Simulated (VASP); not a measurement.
```
CELL_PARAMETERS angstrom
      1.65765    -5.56974     0.00000
      1.65765     5.56974     0.00000
      0.00000     0.00000     4.54565
ATOMIC_POSITIONS crystal
  P  0.09503 0.90497 0.91373
  P  0.40497 0.59503 0.41373
  P  0.59503 0.40497 0.58627
  P  0.90497 0.09503 0.08627
```

The numbers are results of PBE GGA, VASP's PBE PAW potentials (set 64) (plane waves; VASP 6.6.1), not measurements. Settings: 480 eV cut-off, 6×6×6 Γ-centred mesh, Gaussian smearing of 0.050 eV, potentials P.

Energy and stress use the plane-wave basis of the starting cell. Without a dispersion term in the relaxation, distances and binding between the weakly bound layers, chains or molecules are unreliable, and so is what depends on them.

Q: The ions, cell shape and volume at an external pressure of 10.0 GPa are relaxed. Give the cell that the relaxation ends in.

A: 
```
CELL_PARAMETERS angstrom
      1.68554    -4.87402     0.00000
      1.68554     4.87402     0.00000
      0.00000     0.00000     3.70677
ATOMIC_POSITIONS crystal
  P  0.11259 0.88741 0.94603
  P  0.38741 0.61259 0.44603
  P  0.61259 0.38741 0.55397
  P  0.88741 0.11259 0.05397
```
Space group Cmce (64), at a tolerance of 0.03 Å.

Q: How do energy and volume change from the first to the last step?

A: The energy (σ→0) changes by +125.6 meV/atom and the volume by -27.4 %, in 22 ionic steps.

The compound is P in the black structure. This run relaxes it under an external pressure of 10 GPa, where black phosphorus is no longer the stable phase: under pressure it turns into the arsenic-type and then the simple cubic structure. Symmetry was kept, so distortions that lower it aren't found. The k-mesh is coarse (spacing up to 0.33 per Å, 2π included), so the numbers may not be converged in it.
